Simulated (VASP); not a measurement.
# Ti3W (Pm-3m) in VASP: further runs

Ti3W is run at these levels: PBEsol; tasks: single point, relaxation of volume and atoms at fixed shape.

Program: VASP 6.6.1. These are calculated values, not measurements. Logs are shortened: lines on timing, memory, paths and dates and some standing lists are left out, and cuts for length are marked.

## (1) The cell of the first run

It takes space group Pm-3m (No. 221, cubic). Conventional cell: a = 4.018 Å, b = 4.018 Å, c = 4.018 Å, α = 90.00°, β = 90.00°, γ = 90.00°. Within 3.7 Å of W (site symmetry m-3m) lie 12 Ti at 2.84 Å. Ti (site symmetry 4/mmm) has 4 W at 2.84 Å and 8 Ti at 2.84 Å within 3.7 Å.

## (2) Single point, PBEsol

INCAR reads:

```
SYSTEM = Ti3W
PREC = Accurate
ENCUT = 500
EDIFF = 1E-6
ISMEAR = -1
SIGMA = 0.05
LREAL = .False.
LASPH = .True.
NELM = 120
ALGO = Normal
ISIF = 2
LWAVE = .False.
LCHARG = .False.
GGA = PS
NBANDS = 33
GGA_COMPAT = .False.
```

KPOINTS reads:

```
regular mesh
0
Gamma
  6 6 6
  0 0 0
```

POSCAR reads:

```
Ti3W
1.0
    4.0178105895      0.0000000000      0.0000000000
    0.0000000000      4.0178105895      0.0000000000
    0.0000000000      0.0000000000      4.0178105895
W Ti
1 3
Direct
    0.0000000000      0.0000000000      0.0000000000
    0.0000000000      0.5000000000      0.5000000000
    0.5000000000      0.0000000000      0.5000000000
    0.5000000000      0.5000000000      0.0000000000
```

Potentials or basis: VASP PAW PBE potentials, release 64 (W_sv, Ti_sv).

On the command line:

```console
> cat potpaw_PBE.64/W_sv/POTCAR potpaw_PBE.64/Ti_sv/POTCAR > POTCAR
> mpirun -np 1 vasp_std > vasp.out
```

OUTCAR:

```text
SYSTEM = Ti3W
   PREC = Accurate
   ENCUT = 500
   EDIFF = 1E-6
   ISMEAR = -1
   LREAL = .False.
   LASPH = .True.
   NELM = 120
   ISIF = 2
   GGA = PS

 ion  position               nearest neighbor table
   1  0.000  0.000  0.000-   2 2.84   3 2.84   4 2.84   2 2.84   3 2.84   2 2.84   4 2.84   2 2.84
                             3 2.84   4 2.84   3 2.84   4 2.84
   2  0.000  0.500  0.500-   1 2.84   3 2.84   4 2.84   1 2.84   4 2.84   1 2.84   3 2.84   1 2.84
                             3 2.84   4 2.84   4 2.84   3 2.84
   3  0.500  0.000  0.500-   1 2.84   2 2.84   4 2.84   1 2.84   4 2.84   2 2.84   4 2.84   4 2.84
                             1 2.84   2 2.84   1 2.84   2 2.84
   4  0.500  0.500  0.000-   1 2.84   2 2.84   3 2.84   2 2.84   3 2.84   1 2.84   3 2.84   3 2.84
                             1 2.84   2 2.84   2 2.84   1 2.84

  LATTYP: Found a simple cubic cell.
 ALAT       =     4.0178105895

  Lattice vectors:

 A1 = (   4.0178105895,   0.0000000000,   0.0000000000)
 A2 = (   0.0000000000,   4.0178105895,   0.0000000000)
 A3 = (   0.0000000000,   0.0000000000,   4.0178105895)

Analysis of symmetry for initial positions (statically):
=====================================================================
 Subroutine PRICEL returns:
 Original cell was already a primitive cell.

 Routine SETGRP: Setting up the symmetry group for a
 simple cubic supercell.

 Subroutine GETGRP returns: Found 48 space group operations
 (whereof 48 operations were pure point group operations)
 out of a pool of 48 trial point group operations.

The static configuration has the point symmetry O_h .

Analysis of symmetry for dynamics (positions and initial velocities):
=====================================================================
 Subroutine PRICEL returns:
 Original cell was already a primitive cell.

 Routine SETGRP: Setting up the symmetry group for a
 simple cubic supercell.

 Subroutine GETGRP returns: Found 48 space group operations
 (whereof 48 operations were pure point group operations)
 out of a pool of 48 trial point group operations.

The dynamic configuration has the point symmetry O_h .

 Subroutine INISYM returns: Found 48 space group operations
 (whereof 48 operations are pure point group operations),
 and found     1 'primitive' translations

----------------------------------------------------------------------------------------

                                     Primitive cell

  volume of cell :      64.8587

  direct lattice vectors                    reciprocal lattice vectors
     4.017810589  0.000000000  0.000000000     0.248891773  0.000000000  0.000000000
     0.000000000  4.017810589  0.000000000     0.000000000  0.248891773  0.000000000
     0.000000000  0.000000000  4.017810589     0.000000000  0.000000000  0.248891773

  length of vectors
     4.017810589  4.017810589  4.017810589     0.248891773  0.248891773  0.248891773

  position of ions in fractional coordinates (direct lattice)
     0.000000000  0.000000000  0.000000000
     0.000000000  0.500000000  0.500000000
     0.500000000  0.000000000  0.500000000
     0.500000000  0.500000000  0.000000000

  ion indices of the primitive-cell ions
   primitive index   ion index
                 1           1
                 2           2
                 3           3
                 4           4

----------------------------------------------------------------------------------------

 KPOINTS: regular mesh

Automatic generation of k-mesh.
 Grid dimensions read from file:
 generate k-points for:    6    6    6

 Generating k-lattice:

  Cartesian coordinates                     Fractional coordinates (reciprocal lattice)
     0.041481962  0.000000000  0.000000000     0.166666667  0.000000000  0.000000000
     0.000000000  0.041481962  0.000000000     0.000000000  0.166666667  0.000000000
     0.000000000  0.000000000  0.041481962     0.000000000  0.000000000  0.166666667

  Length of vectors
     0.041481962  0.041481962  0.041481962

  Shift w.r.t. Gamma in fractional coordinates (k-lattice)
     0.000000000  0.000000000  0.000000000

 Subroutine IBZKPT returns following result:
 ===========================================

 Found     20 irreducible k-points:

 Following reciprocal coordinates:
            Coordinates               Weight
  0.000000  0.000000  0.000000      1.000000
  0.166667  0.000000  0.000000      6.000000
  0.333333  0.000000  0.000000      6.000000
  0.500000  0.000000  0.000000      3.000000
  0.166667  0.166667  0.000000     12.000000
  0.333333  0.166667  0.000000     24.000000
[... 12 lines left out ...]
  0.500000  0.500000  0.333333      6.000000
  0.500000  0.500000  0.500000      1.000000
   k-points           NKPTS =     20   k-points in BZ     NKDIM =     20   number of bands    NBANDS=     33
   number of dos      NEDOS =    301   number of ions     NIONS =      4
   total plane-waves  NPLWV =  27000
   dimension x,y,z NGX =    30 NGY =   30 NGZ =   30
   dimension x,y,z NGXF=    60 NGYF=   60 NGZF=   60
   ions per type =               1   3
   NGX,Y,Z   is equivalent  to a cutoff of  12.41, 12.41, 12.41 a.u.
   NGXF,Y,Z  is equivalent  to a cutoff of  24.83, 24.83, 24.83 a.u.
 SYSTEM =  Ti3W
   PREC   = accura    normal or accurate (medium, high low for compatibility)
   ISTART =      0    job   : 0-new  1-cont  2-samecut
   ICHARG =      2    charge: 1-file 2-atom 10-const
   ISPIN  =      1    spin polarized calculation?
   LNONCOLLINEAR =      F non collinear calculations
   LSORBIT =      F    spin-orbit coupling
   LASPH  =      T    aspherical Exc in radial PAW
   ENCUT  =  500.0 eV  36.75 Ry    6.06 a.u.   7.33  7.33  7.33*2*pi/ulx,y,z
   NELM   =    120;   NELMIN=  2; NELMDL= -5     # of ELM steps
   EDIFF  = 0.1E-05   stopping-criterion for ELM
   LREAL  =      F    real-space projection
   EDIFFG = 0.1E-04   stopping-criterion for IOM
   NSW    =      0    number of steps for IOM
   IBRION =     -1    ionic relax: 0-MD 1-quasi-New 2-CG
   NFREE  =      0    steps in history (QN), initial steepest desc. (CG)
   ISIF   =      2    stress and relaxation
   ISYM   =      2    0-nonsym 1-usesym 2-fastsym
   POTIM  = 0.5000    time-step for ionic-motion
   TEBEG  =    0.0;   TEEND  =   0.0 temperature during run
   PSTRESS=    0.0 pullay stress
   NELECT =      50.0000    total number of electrons
   NUPDOWN=      -1.0000    fix difference up-down
   EMIN   =  10.00;   EMAX   =-10.00  energy-range for DOS
   EFERMI =   0.00;   METHOD = LEGACY
   ISMEAR =    -1;   SIGMA  =   0.05  broadening in eV -4-tet -1-fermi 0-gaus
   EFERMI_NEDOS =   21; number of points for ismear=-14 and -15
   IALGO  =     38    algorithm
   IMIX   =      4    mixing-type and parameters
     AMIX     =   0.40;   BMIX     =  1.00
     AMIX_MAG =   1.60;   BMIX_MAG =  1.00
  volume/ion in A,a.u.               =      16.21       109.42
  Fermi-wavevector in a.u.,A,eV,Ry     =   1.501097  2.836662 30.657895  2.253292
  Thomas-Fermi vector in A             =   2.612512
   LORBIT       =      0    0 simple, 1 ext, 2 COOP (PROOUT), +10 PAW based schemes
   GGA     = PS    functional components
   LHFCALC =     F    Hartree Fock is set to
   AEXX    =    0.0000 exact exchange contribution
   IVDW    =     0    specifies the selected vdW correction
   LEPSILON=     F    determine dielectric tensor
   LRPA    =     F    only Hartree local field effects (RPA)
 non-spin polarized calculation
  energy-cutoff  :      500.00
  volume of cell :       64.86
 maximum number of plane-waves:      1664
 NGX is ok and might be reduce to    30
   NGX = 15   NGY = 15   NGZ = 15

 number of electron      49.9999986 magnetization

 Free energy of the ion-electron system (eV)
  ---------------------------------------------------
  ext. energy  EPLUGINS =         0.00000000
  ---------------------------------------------------
  free energy    TOTEN  =       -38.20501169 eV

  energy without entropy =      -38.13524705  energy(sigma->0) =      -38.17012937

 E-fermi :   9.2758     XC(G=0): -12.3987

 val. band max:        9.2722373081   @ k =   0.3333   0.1667   0.1667
 cond. band min:       9.2782207120   @ k =   0.3333   0.3333   0.0000
 fundamental gap:      0.0059834039
 Fermi energy:         9.2758175941

 k-point     1 :       0.0000    0.0000    0.0000
  band No.  band energies     occupation
      1     -64.1900      2.00000
      2     -47.1367      2.00000
      3     -46.9734      2.00000
      4     -46.9734      2.00000
      5     -28.4238      2.00000
      6     -28.4238      2.00000
[... 25 lines left out ...]
     32      13.0536      0.00000
     33      13.4260      0.00000

 k-point     2 :       0.1667    0.0000    0.0000
  band No.  band energies     occupation
      1     -64.1899      2.00000
      2     -47.1272      2.00000
      3     -46.9832      2.00000
      4     -46.9733      2.00000
      5     -28.4225      2.00000
      6     -28.4215      2.00000
[... 25 lines left out ...]
     32      12.7396      0.00000
     33      12.9964      0.00000

 k-point     3 :       0.3333    0.0000    0.0000
  band No.  band energies     occupation
      1     -64.1898      2.00000
      2     -47.1028      2.00000
      3     -47.0081      2.00000
      4     -46.9730      2.00000
      5     -28.4199      2.00000
      6     -28.4169      2.00000
[... 25 lines left out ...]
     32      11.9341      0.00000
     33      12.2531      0.00000

 k-point     4 :       0.5000    0.0000    0.0000
  band No.  band energies     occupation
      1     -64.1898      2.00000
      2     -47.0833      2.00000
      3     -47.0279      2.00000
      4     -46.9729      2.00000
      5     -28.4186      2.00000
      6     -28.4145      2.00000
[... 25 lines left out ...]
     32      11.3270      0.00000
     33      11.3449      0.00000

 k-point     5 :       0.1667    0.1667    0.0000
  band No.  band energies     occupation
      1     -64.1899      2.00000
      2     -47.1182      2.00000
      3     -46.9871      2.00000
      4     -46.9784      2.00000
      5     -28.4256      2.00000
      6     -28.4193      2.00000
[... 460 lines left out ...]
 k-point    18 :       0.5000    0.3333    0.3333
  band No.  band energies     occupation
      1     -64.1894      2.00000
      2     -47.0410      2.00000
      3     -47.0272      2.00000
      4     -47.0133      2.00000
      5     -28.4389      2.00000
      6     -28.4381      2.00000
[... 25 lines left out ...]
     32      10.3574      0.00000
     33      13.0082      0.00000

 k-point    19 :       0.5000    0.5000    0.3333
  band No.  band energies     occupation
      1     -64.1893      2.00000
      2     -47.0270      2.00000
      3     -47.0270      2.00000
      4     -47.0269      2.00000
      5     -28.4425      2.00000
      6     -28.4425      2.00000
[... 25 lines left out ...]
     32      10.1026      0.00000
     33      12.8516      0.00000

 k-point    20 :       0.5000    0.5000    0.5000
  band No.  band energies     occupation
      1     -64.1892      2.00000
      2     -47.0267      2.00000
      3     -47.0267      2.00000
      4     -47.0267      2.00000
      5     -28.4461      2.00000
      6     -28.4461      2.00000
[... 25 lines left out ...]
     32      10.0328      0.00000
     33      13.0787      0.00000

------------------------ aborting loop because EDIFF is reached ----------------------------------------

  FORCE on cell =-STRESS in cart. coord.  units (eV):
  Direction    XX          YY          ZZ          XY          YZ          ZX
  --------------------------------------------------------------------------------------
  -------------------------------------------------------------------------------------
  Total       -0.0860561     -0.0860561     -0.0860561     -0.0000000     -0.0000000     -0.0000000
  in kB       -2.1258073     -2.1258073     -2.1258073     -0.0000000     -0.0000000     -0.0000000
  external PRESSURE =      -2.1258073 kB  Pullay stress =       0.0000000 kB

 VOLUME and BASIS-vectors are now :
 -----------------------------------------------------------------------------
  energy-cutoff  :      500.00
  volume of cell :       64.86
      direct lattice vectors                 reciprocal lattice vectors
     4.017810589  0.000000000  0.000000000     0.248891773  0.000000000  0.000000000
     0.000000000  4.017810589  0.000000000     0.000000000  0.248891773  0.000000000
     0.000000000  0.000000000  4.017810589     0.000000000  0.000000000  0.248891773

 POSITION                                       TOTAL-FORCE (eV/Angst)
 -----------------------------------------------------------------------------------
      0.00000      0.00000      0.00000         0.000000      0.000000      0.000000
      0.00000      2.00891      2.00891         0.000000      0.000000      0.000000
      2.00891      0.00000      2.00891         0.000000      0.000000      0.000000
      2.00891      2.00891      0.00000         0.000000      0.000000      0.000000
 -----------------------------------------------------------------------------------
    total drift:                                0.000000      0.000000     -0.000000

  FREE ENERGIE OF THE ION-ELECTRON SYSTEM (eV)
  ---------------------------------------------------
  free  energy   TOTEN  =       -38.2050116851 eV

  energy  without entropy=      -38.1352470481  energy(sigma->0) =      -38.17012937
```

Run time: 28 s. Hardware: 1 thread of Intel Xeon 6975P-C (Granite Rapids), shared host; peak memory 0.18 GiB.

What came out:

```
Free energy            : -38.2050 eV
Pressure               : -0.2 GPa
Band gap on the k mesh : zero (bands 25 and 26 overlap by 1.32 eV)
```

Levels at points of the mesh, in eV from the Fermi level:
```
           k point  band 23  band 24  band 25  band 26  band 27  band 28
(0.00, 0.00, 0.00)    -2.69     0.60     0.60     0.60     2.61     2.61
(0.50, 0.00, 0.00)    -1.28    -0.79    -0.50    -0.50     0.50     1.10
(0.50, 0.50, 0.00)    -1.19    -0.51    -0.49    -0.46    -0.20    -0.20
(0.50, 0.50, 0.50)     0.44     0.44     0.44     0.66     0.66     0.66
```

Caveat: the PAW data sets were made with another functional, which shifts forces and pressure a little; spin-orbit coupling is left out, which moves the levels of the heavy elements.

## (3) Relaxation of volume and atoms at fixed shape, PBEsol

This run uses another cell than the first one, of 17.17 Å³/atom.

INCAR reads:

```
SYSTEM = Ti3W
ALGO = Normal
EDIFF = 1E-7
EDIFFG = -0.02
ENCUT = 500
GGA = PS
GGA_COMPAT = .False.
IBRION = 2
ISIF = 8
ISMEAR = -1
LASPH = .True.
LCHARG = .False.
LREAL = .False.
LWAVE = .False.
NELM = 120
NELMIN = 4
NSW = 80
PREC = Accurate
SIGMA = 0.05
```

KPOINTS reads:

```
k-points
0
Gamma
  6 6 6
  0 0 0
```

POSCAR reads:

```
Ti3W
1.0
    4.0950000000      0.0000000000      0.0000000000
    0.0000000000      4.0950000000      0.0000000000
    0.0000000000      0.0000000000      4.0950000000
W Ti
1 3
Direct
    0.0000000000      0.0000000000      0.0000000000
    0.0000000000      0.5000000000      0.5000000000
    0.5000000000      0.0000000000      0.5000000000
    0.5000000000      0.5000000000      0.0000000000
```

Potentials or basis: VASP PAW PBE potentials, release 64 (W_sv, Ti_sv).

On the command line:

```console
> cat potpaw_PBE.64/W_sv/POTCAR potpaw_PBE.64/Ti_sv/POTCAR > POTCAR
> mpirun -np 1 vasp_std > vasp.out
```

Wall time 56 s (1 thread of Intel Xeon 6975P-C (Granite Rapids), shared host); peak memory 0.19 GiB.

Results (log left out):

* Free energy: -38.2071 eV
* Relaxed volume: 16.21 Å³/atom
* Relaxed cell: a = 4.018 Å, b = 4.018 Å, c = 4.018 Å, α = 90.00°, β = 90.00°, γ = 90.00°
* Space group after relaxing (to 0.1 Å): Pm-3m (No. 221)
* Energy gained by relaxing: 25.8 meV/atom
* Ionic steps: 3
* Pressure after relaxing: -0.1 GPa
* Band gap on the k mesh: zero (bands 25 and 26 overlap by 1.32 eV)

Step by step:
| step | energy change (eV) | largest force (eV/Å) | pressure (GPa) | volume (Å³) |
| --- | --- | --- | --- | --- |
| 1 | 0.0000 | 0.0000 | -8.14 | 68.67 |
| 2 | 0.0599 | 0.0000 | 12.44 | 60.36 |
| 3 | -0.1032 | 0.0000 | -0.15 | 64.85 |

Final structure:
```cif
data_structure
_symmetry_space_group_name_H-M 'P 1'
_symmetry_Int_Tables_number 1
_cell_length_a 4.0175
_cell_length_b 4.0175
_cell_length_c 4.0175
_cell_angle_alpha 90.000
_cell_angle_beta 90.000
_cell_angle_gamma 90.000
_cell_volume 64.85
loop_
_atom_site_label
_atom_site_type_symbol
_atom_site_fract_x
_atom_site_fract_y
_atom_site_fract_z
_atom_site_occupancy
W1 W 0.00000 0.00000 0.00000 1
Ti1 Ti 0.00000 0.50000 0.50000 1
Ti2 Ti 0.50000 0.00000 0.50000 1
Ti3 Ti 0.50000 0.50000 0.00000 1
```

Levels at points of the mesh, in eV from the Fermi level:
| k point | band 23 | band 24 | band 25 | band 26 | band 27 | band 28 |
| --- | --- | --- | --- | --- | --- | --- |
| (0.00, 0.00, 0.00) | -2.69 | 0.60 | 0.60 | 0.60 | 2.61 | 2.61 |
| (0.50, 0.00, 0.00) | -1.28 | -0.79 | -0.50 | -0.50 | 0.50 | 1.10 |
| (0.50, 0.50, 0.00) | -1.19 | -0.51 | -0.49 | -0.46 | -0.21 | -0.21 |
| (0.50, 0.50, 0.50) | 0.44 | 0.44 | 0.44 | 0.66 | 0.66 | 0.66 |

Caveat: the PAW data sets were made with another functional, which shifts forces and pressure a little; spin-orbit coupling is left out, which moves the levels of the heavy elements.
